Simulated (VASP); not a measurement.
Output of a VASP run:

OSZICAR:
```
       N       E                     dE             d eps       ncg     rms          rms(c)
DAV:   1     0.324730699961E+03    0.32473E+03   -0.18769E+04  5344   0.145E+03
DAV:   2    -0.103216227310E+02   -0.33505E+03   -0.32412E+03  4917   0.405E+02
DAV:   3    -0.273115186300E+02   -0.16990E+02   -0.16502E+02  5782   0.101E+02
DAV:   4    -0.276808186963E+02   -0.36930E+00   -0.36835E+00  5246   0.145E+01
DAV:   5    -0.276882263440E+02   -0.74076E-02   -0.74066E-02  5706   0.236E+00    0.163E+01
DAV:   6    -0.283692179070E+02   -0.68099E+00   -0.27428E+01  5188   0.537E+01    0.159E+01
DAV:   7    -0.261038229736E+02    0.22654E+01   -0.11116E+01  5036   0.367E+01    0.582E+00
DAV:   8    -0.260991408919E+02    0.46821E-02   -0.54872E-01  4951   0.431E+00    0.240E+00
DAV:   9    -0.260762491476E+02    0.22892E-01   -0.12095E-01  5191   0.335E+00    0.707E-01
DAV:  10    -0.260779121499E+02   -0.16630E-02   -0.74358E-03  5111   0.749E-01    0.447E-01
DAV:  11    -0.260784303791E+02   -0.51823E-03   -0.10658E-03  5591   0.259E-01    0.184E-01
DAV:  12    -0.260784049864E+02    0.25393E-04   -0.26228E-04  5109   0.119E-01    0.911E-02
DAV:  13    -0.260783981316E+02    0.68548E-05   -0.38069E-05  5452   0.401E-02    0.270E-02
DAV:  14    -0.260783992149E+02   -0.10833E-05   -0.56275E-06  4861   0.190E-02    0.120E-02
DAV:  15    -0.260783985904E+02    0.62446E-06   -0.11289E-06  2587   0.973E-03
   1 F= -.21647868E+02 E0= -.21648214E+02  d E =-.216479E+02  mag=     5.2597
       N       E                     dE             d eps       ncg     rms          rms(c)
DAV:   1    -0.261458429367E+02   -0.67444E-01   -0.44120E-01  4982   0.808E+00    0.190E+00
DAV:   2    -0.261592192430E+02   -0.13376E-01   -0.53327E-01  5082   0.808E+00    0.226E+00
DAV:   3    -0.261089908005E+02    0.50228E-01   -0.14503E-01  5069   0.432E+00    0.276E-01
DAV:   4    -0.261087776773E+02    0.21312E-03   -0.65548E-03  4944   0.434E-01    0.193E-01
DAV:   5    -0.261083898716E+02    0.38781E-03   -0.16240E-03  5336   0.333E-01    0.623E-02
DAV:   6    -0.261083953113E+02   -0.54397E-05   -0.36249E-05  4935   0.462E-02    0.432E-02
DAV:   7    -0.261083990909E+02   -0.37796E-05   -0.70021E-06  5120   0.183E-02    0.223E-02
DAV:   8    -0.261084003808E+02   -0.12899E-05   -0.15498E-06  2838   0.958E-03    0.488E-03
DAV:   9    -0.261084009291E+02   -0.54825E-06   -0.89348E-07  2420   0.650E-03
   2 F= -.21648168E+02 E0= -.21648624E+02  d E =-.300539E-03  mag=     5.3300
       N       E                     dE             d eps       ncg     rms          rms(c)
DAV:   1    -0.261026470491E+02    0.57533E-02   -0.51307E-02  4983   0.275E+00    0.636E-01
DAV:   2    -0.261037525907E+02   -0.11055E-02   -0.57410E-02  5088   0.266E+00    0.744E-01
DAV:   3    -0.260984439691E+02    0.53086E-02   -0.16066E-02  5076   0.145E+00    0.933E-02
DAV:   4    -0.260984133879E+02    0.30581E-04   -0.69155E-04  4894   0.127E-01    0.643E-02
DAV:   5    -0.260983640937E+02    0.49294E-04   -0.17190E-04  5325   0.121E-01    0.187E-02
DAV:   6    -0.260983648800E+02   -0.78639E-06   -0.39759E-06  4739   0.174E-02
   3 F= -.21648297E+02 E0= -.21648704E+02  d E =-.429041E-03  mag=     5.3082
```

File OUTCAR:
```
------------------------ aborting loop because EDIFF is reached ----------------------------------------
  FORCE on cell =-STRESS in cart. coord.  units (eV):
  Direction    XX          YY          ZZ          XY          YZ          ZX
  --------------------------------------------------------------------------------------
  Total        4.4645136      4.4645139      4.4313344      0.0000000      0.0000000      0.0000000
  in kB      100.3246090    100.3246144     99.5790202      0.0000000      0.0000000      0.0000000
  external PRESSURE =       0.0760812 kB  Pullay stress =     100.0000000 kB
  volume of cell :       71.30
      direct lattice vectors                 reciprocal lattice vectors
     1.958309398 -3.391891465  0.000000000     0.255322270 -0.147410377 -0.000000000
     1.958309398  3.391891465  0.000000000     0.255322270  0.147410377 -0.000000000
     0.000000000  0.000000000  5.366906227     0.000000000  0.000000000  0.186327086
 POSITION                                       TOTAL-FORCE (eV/Angst)
 -----------------------------------------------------------------------------------
      0.00000      0.00000      2.68345         0.000000      0.000000     -0.000000
      0.00000      0.00000      0.00000        -0.000000      0.000000     -0.000000
      1.95831      1.13063      1.34173        -0.000000     -0.000000      0.000000
      1.95831     -1.13063      4.02518        -0.000000      0.000000     -0.000000
 -----------------------------------------------------------------------------------
    total drift:                                0.000000      0.000000      0.000000
  FREE ENERGIE OF THE ION-ELECTRON SYSTEM (eV)
  ---------------------------------------------------
  free  energy   TOTEN  =       -26.0983648800 eV

  energy  without entropy=      -26.0995867589  energy(sigma->0) =      -26.09877217
  enthalpy is  TOTEN    =       -21.6482965905 eV   P V=        4.4500682896

 total charge

# of ion       s       p       d       tot
------------------------------------------
    1        0.310   6.288   5.188  11.786
    2        0.310   6.288   5.188  11.786
    3        1.115   1.347   0.074   2.535
    4        1.115   1.347   0.074   2.535
--------------------------------------------------
tot          2.848  15.270  10.524  28.642

 magnetization (x)

# of ion       s       p       d       tot
------------------------------------------
    1        0.028   0.030   2.626   2.684
    2        0.028   0.030   2.626   2.684
    3       -0.009  -0.102   0.007  -0.104
    4       -0.009  -0.102   0.007  -0.104
--------------------------------------------------
tot          0.039  -0.144   5.266   5.161

 reached required accuracy - stopping structural energy minimisation
```
(Selected blocks of OUTCAR.)

### POSCAR
```
MnSb
1
    1.9551987770    -3.3865037048    -0.0000000000
    1.9551987770     3.3865037048    -0.0000000000
    0.0000000000     0.0000000000     5.3603592671
Mn Sb
2 2
Direct
  0.0000000000   0.0000000000   0.5000000000
  0.0000000000   0.0000000000   0.0000000000
  0.3333330000   0.6666670000   0.2500000000
  0.6666670000   0.3333330000   0.7500000000
```

Reconstruct the remaining input files.

This is not unique; one that fits is the input of the run itself, PBE GGA, plane waves, VASP's PBE PAW potentials (set 64).

**KPOINTS**
```
Regular mesh
0
Gamma
 9 9 6
```

INCAR:
```
ALGO  =  Normal
EDIFF  =  1E-6
EDIFFG  =  -0.02
ENCUT  =  500
GGA  =  PE
IBRION  =  2
ISIF  =  3
ISMEAR  =  1
ISPIN  =  2
LASPH  =  .True.
LCHARG  =  .False.
LMAXMIX  =  4
LORBIT  =  10
LREAL  =  .False.
LWAVE  =  .False.
MAGMOM  =  3.2 3.2 -0.1 -0.1
NELM  =  100
NSW  =  40
PREC  =  Accurate
PSTRESS  =  100
SIGMA  =  0.1
SYSTEM  =  MnSb
```

POTCAR, in this order: Mn_pv Sb (PBE.64 set). Program: vasp_std.

The compound is MnSb in the NiAs type structure. This run relaxes it under an external pressure of 10 GPa. Symmetry was kept, so distortions that lower it aren't found.
